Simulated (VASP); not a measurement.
Level of theory: r2SCAN meta-GGA, VASP's PBE PAW potentials (set 64) (plane waves; VASP).

Input for VASP

KPOINTS:
```
kpoints
0
G
5 5 1
```

### POSCAR
```
Te
1
    5.3955980310     0.0000004975    -0.0000000000
   -2.6977979304     4.6727227810     0.0000000000
   -0.0000000000    -0.0000000000    10.1602916907
Te
2
Direct
  0.6666670000   0.3333330000   0.5306071904
  0.3333330000   0.6666670000   0.4693928096
```

**INCAR**
```
# general
SYSTEM  = Te
PREC    = Accurate
ENCUT   = 400
LREAL   = F
LASPH   = T   # aspherical one-centre terms

# electronic loop
EDIFF   = 1E-6
NELM    = 100   # most electronic steps
ALGO    = Normal   # blocked Davidson
LMAXMIX = 4
LMIXTAU = T

# smearing
ISMEAR  = 0
SIGMA   = 0.05

# functional
METAGGA = R2SCAN

# ions
IBRION  = 2   # conjugate gradients
NSW     = 60
ISIF    = 4
EDIFFG  = -0.01   # ionic stop

# output
LWAVE   = F
LCHARG  = F
```

POTCAR, in this order: Te (PBE.64 set). Program: vasp_std.

The run wrote:

### OSZICAR
```
...
DAV:   4    -0.499286893388E+02    0.48283E-01   -0.54676E-02   116   0.171E+00    0.466E-01
DAV:   5    -0.499312070175E+02   -0.25177E-02   -0.68847E-02   128   0.196E+00    0.272E-01
DAV:   6    -0.499157453934E+02    0.15462E-01   -0.39342E-02   102   0.177E+00    0.121E-01
DAV:   7    -0.499332137832E+02   -0.17468E-01   -0.13928E-02   100   0.119E+00    0.181E-01
DAV:   8    -0.499291604005E+02    0.40534E-02   -0.72819E-03   106   0.864E-01    0.955E-02
DAV:   9    -0.499705138152E+02   -0.41353E-01   -0.22656E-02   100   0.130E+00    0.144E-01
DAV:  10    -0.499443424884E+02    0.26171E-01   -0.10059E-02   100   0.105E+00    0.344E-02
DAV:  11    -0.499327272160E+02    0.11615E-01   -0.65297E-03   100   0.990E-01    0.323E-02
DAV:  12    -0.499328409538E+02   -0.11374E-03   -0.40045E-03   104   0.822E-01    0.113E-02
DAV:  13    -0.499321530422E+02    0.68791E-03   -0.89284E-04   100   0.378E-01    0.656E-03
DAV:  14    -0.499327754446E+02   -0.62240E-03   -0.85800E-04   100   0.298E-01    0.337E-03
DAV:  15    -0.499329119414E+02   -0.13650E-03   -0.12968E-04   100   0.161E-01    0.272E-03
DAV:  16    -0.499328631568E+02    0.48785E-04   -0.47877E-05   110   0.103E-01    0.805E-04
DAV:  17    -0.499329183540E+02   -0.55197E-04   -0.43709E-05   100   0.939E-02    0.544E-04
DAV:  18    -0.499329293770E+02   -0.11023E-04   -0.43743E-06   100   0.280E-02    0.681E-04
DAV:  19    -0.499329343250E+02   -0.49480E-05   -0.23708E-06   100   0.201E-02    0.318E-04
DAV:  20    -0.499329382562E+02   -0.39312E-05   -0.36574E-06   100   0.238E-02    0.188E-04
DAV:  21    -0.499329385989E+02   -0.34273E-06   -0.24712E-07    72   0.677E-03
   2 F= -.49932939E+02 E0= -.49932895E+02  d E =-.239690E+00
       N       E                     dE             d eps       ncg     rms          rms(c)
DAV:   1    -0.516375390453E+02   -0.17046E+01   -0.65664E+01   104   0.430E+01    0.142E+01
DAV:   2    -0.507364665985E+02    0.90107E+00   -0.24914E+00   102   0.984E+00    0.226E+00
DAV:   3    -0.503192956961E+02    0.41717E+00   -0.51583E-01   132   0.407E+00    0.182E+00
DAV:   4    -0.500980357056E+02    0.22126E+00   -0.43900E-01   122   0.346E+00    0.137E+00
DAV:   5    -0.500515663908E+02    0.46469E-01   -0.96327E-02   132   0.269E+00    0.354E-01
DAV:   6    -0.500673081788E+02   -0.15742E-01   -0.45356E-02   104   0.209E+00    0.356E-01
DAV:   7    -0.500902848170E+02   -0.22977E-01   -0.38589E-02   100   0.161E+00    0.129E-01
DAV:   8    -0.500650062731E+02    0.25279E-01   -0.13794E-02   100   0.116E+00    0.764E-02
DAV:   9    -0.500911476521E+02   -0.26141E-01   -0.40685E-02   102   0.153E+00    0.247E-01
DAV:  10    -0.500631990332E+02    0.27949E-01   -0.17163E-02   110   0.124E+00    0.902E-02
DAV:  11    -0.500726149518E+02   -0.94159E-02   -0.97832E-03   102   0.103E+00    0.450E-02
DAV:  12    -0.500700812087E+02    0.25337E-02   -0.16109E-03   100   0.453E-01    0.472E-02
DAV:  13    -0.500716656092E+02   -0.15844E-02   -0.14996E-03   108   0.400E-01    0.137E-02
DAV:  14    -0.500748321051E+02   -0.31665E-02   -0.27371E-03   100   0.393E-01    0.107E-02
DAV:  15    -0.500752590882E+02   -0.42698E-03   -0.55334E-04   100   0.298E-01    0.170E-02
DAV:  16    -0.500753110686E+02   -0.51980E-04   -0.14931E-04   100   0.155E-01    0.128E-02
DAV:  17    -0.500756064871E+02   -0.29542E-03   -0.51595E-04   100   0.261E-01    0.595E-03
DAV:  18    -0.500756753409E+02   -0.68854E-04   -0.55299E-05   100   0.872E-02    0.234E-03
DAV:  19    -0.500756677924E+02    0.75484E-05   -0.30620E-05   100   0.607E-02    0.190E-03
DAV:  20    -0.500756894630E+02   -0.21671E-04   -0.14453E-05   100   0.514E-02    0.209E-03
DAV:  21    -0.500756947207E+02   -0.52576E-05   -0.12649E-05   100   0.446E-02    0.171E-03
DAV:  22    -0.500756954271E+02   -0.70641E-06   -0.21463E-07    78   0.615E-03
   3 F= -.50075695E+02 E0= -.50075691E+02  d E =-.382446E+00
       N       E                     dE             d eps       ncg     rms          rms(c)
DAV:   1    -0.501392288289E+02   -0.63534E-01   -0.28013E+00   102   0.919E+00    0.236E+00
DAV:   2    -0.501013891510E+02    0.37840E-01   -0.69423E-02   108   0.193E+00    0.512E-01
DAV:   3    -0.500843643607E+02    0.17025E-01   -0.23516E-02   118   0.941E-01    0.317E-01
DAV:   4    -0.500983016967E+02   -0.13937E-01   -0.19868E-02   108   0.106E+00    0.110E-01
DAV:   5    -0.500808329972E+02    0.17469E-01   -0.14470E-02   100   0.952E-01    0.747E-02
DAV:   6    -0.500932646059E+02   -0.12432E-01   -0.16351E-02   100   0.116E+00    0.825E-02
DAV:   7    -0.500899709865E+02    0.32936E-02   -0.15277E-03   108   0.469E-01    0.692E-02
DAV:   8    -0.500874517773E+02    0.25192E-02   -0.84009E-03   100   0.107E+00    0.236E-02
DAV:   9    -0.500813191525E+02    0.61326E-02   -0.88989E-03   104   0.958E-01    0.371E-02
DAV:  10    -0.500830723914E+02   -0.17532E-02   -0.24433E-03   102   0.583E-01    0.202E-02
DAV:  11    -0.500841966529E+02   -0.11243E-02   -0.10391E-03   100   0.359E-01    0.797E-03
DAV:  12    -0.500851799829E+02   -0.98333E-03   -0.73559E-04   100   0.264E-01    0.137E-02
DAV:  13    -0.500858427075E+02   -0.66272E-03   -0.91292E-04   100   0.376E-01    0.615E-03
DAV:  14    -0.500853700328E+02    0.47267E-03   -0.34045E-04   100   0.225E-01    0.605E-03
DAV:  15    -0.500853650975E+02    0.49353E-05   -0.43139E-05   100   0.904E-02    0.435E-03
DAV:  16    -0.500854060334E+02   -0.40936E-04   -0.57819E-05   100   0.103E-01    0.236E-03
DAV:  17    -0.500854628448E+02   -0.56811E-04   -0.38908E-05   100   0.817E-02    0.277E-03
DAV:  18    -0.500854607746E+02    0.20702E-05   -0.67676E-06   104   0.315E-02    0.193E-03
DAV:  19    -0.500854606981E+02    0.76493E-07   -0.12150E-06   106   0.143E-02
   4 F= -.50085461E+02 E0= -.50085448E+02  d E =-.392212E+00
       N       E                     dE             d eps       ncg     rms          rms(c)
DAV:   1    -0.500863380036E+02   -0.87723E-03   -0.39267E-02   102   0.108E+00    0.302E-01
DAV:   2    -0.500857055402E+02    0.63246E-03   -0.10423E-03   106   0.242E-01    0.603E-02
DAV:   3    -0.500852688151E+02    0.43673E-03   -0.99547E-04   100   0.263E-01    0.355E-02
DAV:   4    -0.500849837971E+02    0.28502E-03   -0.12682E-03   100   0.285E-01    0.226E-02
DAV:   5    -0.500854124980E+02   -0.42870E-03   -0.33825E-04   102   0.166E-01    0.105E-02
DAV:   6    -0.500847764251E+02    0.63607E-03   -0.38827E-04   100   0.211E-01    0.751E-03
DAV:   7    -0.500854069382E+02   -0.63051E-03   -0.33116E-04   100   0.205E-01    0.470E-03
DAV:   8    -0.500854529418E+02   -0.46004E-04   -0.44908E-05   100   0.651E-02    0.339E-03
DAV:   9    -0.500855196669E+02   -0.66725E-04   -0.91440E-05   100   0.964E-02    0.286E-03
DAV:  10    -0.500855140795E+02    0.55874E-05   -0.25295E-04   100   0.183E-01    0.285E-03
DAV:  11    -0.500855443840E+02   -0.30305E-04   -0.17180E-05   102   0.465E-02    0.138E-03
DAV:  12    -0.500855524667E+02   -0.80827E-05   -0.27239E-05   102   0.649E-02    0.641E-04
DAV:  13    -0.500855548823E+02   -0.24156E-05   -0.64548E-06   108   0.333E-02    0.696E-04
DAV:  14    -0.500855607277E+02   -0.58454E-05   -0.47946E-06   102   0.279E-02    0.391E-04
DAV:  15    -0.500855610465E+02   -0.31877E-06   -0.46413E-07   100   0.931E-03
   5 F= -.50085561E+02 E0= -.50085549E+02  d E =-.392312E+00
       N       E                     dE             d eps       ncg     rms          rms(c)
DAV:   1    -0.500855876361E+02   -0.26908E-04   -0.17966E-03   100   0.249E-01    0.392E-02
DAV:   2    -0.500855311513E+02    0.56485E-04   -0.13376E-04   100   0.113E-01    0.129E-02
DAV:   3    -0.500855657835E+02   -0.34632E-04   -0.13169E-04   100   0.110E-01    0.474E-03
DAV:   4    -0.500855653816E+02    0.40192E-06   -0.51703E-05   100   0.674E-02    0.269E-03
DAV:   5    -0.500855732298E+02   -0.78481E-05   -0.86803E-06   104   0.318E-02    0.188E-03
DAV:   6    -0.500855766587E+02   -0.34290E-05   -0.89968E-06   100   0.348E-02    0.937E-04
DAV:   7    -0.500855773733E+02   -0.71461E-06   -0.67942E-06   100   0.319E-02
   6 F= -.50085577E+02 E0= -.50085567E+02  d E =-.163269E-04
```

File OUTCAR:
```
------------------------ aborting loop because EDIFF is reached ----------------------------------------
  FORCE on cell =-STRESS in cart. coord.  units (eV):
  Direction    XX          YY          ZZ          XY          YZ          ZX
  --------------------------------------------------------------------------------------
  Total       -0.0041167     -0.0041167     -0.0119830     -0.0000000     -0.0000000     -0.0000000
  in kB       -0.0257480     -0.0257480     -0.0749479     -0.0000000     -0.0000000     -0.0000000
  external PRESSURE =      -0.0421480 kB  Pullay stress =       0.0000000 kB
  volume of cell :      256.16
      direct lattice vectors                 reciprocal lattice vectors
     4.954039500 -0.000000016 -0.000000000     0.201855476  0.116541305  0.000000000
    -2.477019163  4.290323335  0.000000000     0.000000001  0.233082666 -0.000000000
    -0.000000000  0.000000000 12.052199598     0.000000000  0.000000000  0.082972406
 POSITION                                       TOTAL-FORCE (eV/Angst)
 -----------------------------------------------------------------------------------
      2.47702      1.43011      6.39067        -0.000000      0.000000      0.006083
     -0.00000      2.86022      5.66152         0.000000     -0.000000     -0.006083
 -----------------------------------------------------------------------------------
    total drift:                               -0.000000      0.000000      0.000000
  FREE ENERGIE OF THE ION-ELECTRON SYSTEM (eV)
  ---------------------------------------------------
  free  energy   TOTEN  =       -50.0855773733 eV

  energy  without entropy=      -50.0855573634  energy(sigma->0) =      -50.08556737

 reached required accuracy - stopping structural energy minimisation
```
(Selected blocks of OUTCAR.)

### CONTCAR
```
Te
   1.00000000000000
     4.9540395003227671   -0.0000000159105937   -0.0000000000000005
    -2.4770191632298544    4.2903233354871686    0.0000000000000002
    -0.0000000000000008    0.0000000000000006   12.0521995975349032
  Te
     2
Direct
     0.6666669999999968    0.3333330000000032    0.5302496613887177
     0.3333330000000032    0.6666669999999968    0.4697503386112822
```

File OUTCAR:
```
 val. band max:       -2.1848014998   @ k =   0.0000   0.0000   0.0000

 cond. band min:      -1.9597292745   @ k =   0.0000   0.0000   0.0000


 Fermi energy:        -2.0757947799

 k-point     1 :       0.0000    0.0000    0.0000
  band No.  band energies     occupation
      1     -15.5041      2.00000
      2     -10.9042      2.00000
      3      -5.9666      2.00000
      4      -5.9665      2.00000
      5      -4.8649      2.00000
      6      -2.1848      1.99795
      7      -1.9597      0.00103
      8      -1.9597      0.00102
      9       2.1808      0.00000
     10       3.5928      0.00000

 k-point     2 :       0.2000   -0.0000    0.0000
  band No.  band energies     occupation
      1     -15.2518      2.00000
      2     -11.5936      2.00000
      3      -6.2655      2.00000
      4      -5.9360      2.00000
      5      -4.1613      2.00000
      6      -2.7950      2.00000
      7      -1.5289      0.00000
      8      -1.2523      0.00000
      9       2.5010      0.00000
     10       3.6555      0.00000

 k-point     3 :       0.4000   -0.0000    0.0000
  band No.  band energies     occupation
      1     -14.6065      2.00000
      2     -12.8041      2.00000
      3      -6.6409      2.00000
      4      -5.6583      2.00000
      5      -3.8301      2.00000
      6      -3.3360      2.00000
      7      -0.3096      0.00000
      8      -0.0787      0.00000
      9       3.1106      0.00000
     10       3.5568      0.00000

 k-point     4 :       0.2000    0.2000    0.0000
  band No.  band energies     occupation
      1     -14.7790      2.00000
      2     -12.5229      2.00000
      3      -6.8312      2.00000
      4      -5.5109      2.00000
      5      -3.4961      2.00000
      6      -3.2220      2.00000
      7      -1.3335      0.00000
      8      -0.0796      0.00000
      9       2.9663      0.00000
     10       3.6597      0.00000

 k-point     5 :       0.4000    0.2000    0.0000
...
```

The cell holds a wide vacuum, so values per volume refer to the whole cell. Unless said otherwise, spin-orbit coupling is left out, though it shifts the bands of the heavy elements here.

The cell is a hypothetical buckled honeycomb sheet of Te with vacuum, built from a generated structure, not a known phase of tellurium. ISIF = 4 keeps the cell's volume, not its height: as the sheet shrank in plane, the cell grew from 10.16 to 12.05 Å along the vacuum. The band edges are the extremes on the coarse 5×5×1 mesh only, so the true gap at this level can be smaller.
